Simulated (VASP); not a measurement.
# SbPbClO2: single point with PBE

Slab: SbPbClO2, a slab with vacuum.

```
Pb Sb O Cl
1.0
    -5.76488    0.00000    0.00000
     0.03727    5.55918    0.00000
     0.00000    0.00000  -15.77634
Pb Sb O Cl
2 2 4 2
Cartesian
  -1.8330 1.3514 -12.0734
  -1.8117 3.8788 -14.8063
  -4.8116 1.5561 -14.3745
  -4.9381 4.4346 -12.4951
  -3.2138 5.5160 -13.8939
  -0.4624 2.8343 -13.5785
  -0.1952 0.0539 -13.4945
  -3.4324 3.0308 -13.6231
  -4.7464 1.6880 -10.4152
  -1.5459 4.1413 -10.2769
```

The cell was built by a generator and needn't be a form met in nature.

* Program: VASP 6.6.1
* Task: single point
* Functional: PBE
* Potentials or basis: VASP PAW PBE potentials, release 64 (Pb_d, Sb, O, Cl)
* Cutoff: 520 eV
* k mesh: 3 × 3 × 1
* Occupations: fermi-dirac, width 0.05 eV
* Spin: no spin polarisation
* Dipole correction: no
* Further INCAR settings: ALGO = Fast; EDIFF = 1e-07; NBANDS = 49

| Property | Result |
| --- | --- |
| Largest force | 6.892 eV/Å |
| Band gap on the k mesh | 0.75 eV, indirect (least direct gap 0.86 eV) |

Forces on the atoms (eV/Å):
```
Pb  -0.901  0.124  2.229
Pb  -1.690  1.928 -2.265
Sb   2.283 -0.342 -1.317
Sb   3.916 -3.585  4.395
O   -1.124  1.470  0.677
O    1.620 -0.369  1.750
O   -2.629  2.879 -2.852
O   -1.626 -1.915  0.154
Cl   0.045 -0.480 -1.373
Cl   0.106  0.290 -1.398
```

Levels at points of the mesh, in eV from the valence-band top:
```tsv
k point	band 36	band 37	band 38	band 39	band 40	band 41
(0.00, 0.00, 0.00)	-0.57	-0.30	-0.11	0.75	2.00	2.13
```

It took 4.7 min on 1 thread of Intel(R) Xeon(R) Platinum 8488C (Sapphire Rapids) (shared host), peak memory 0.62 GiB.

Caveat: spin-orbit coupling is left out, which as a rule narrows the gap of such compounds by several tenths of an eV. As with any semilocal functional, this PBE gap is likely too small.
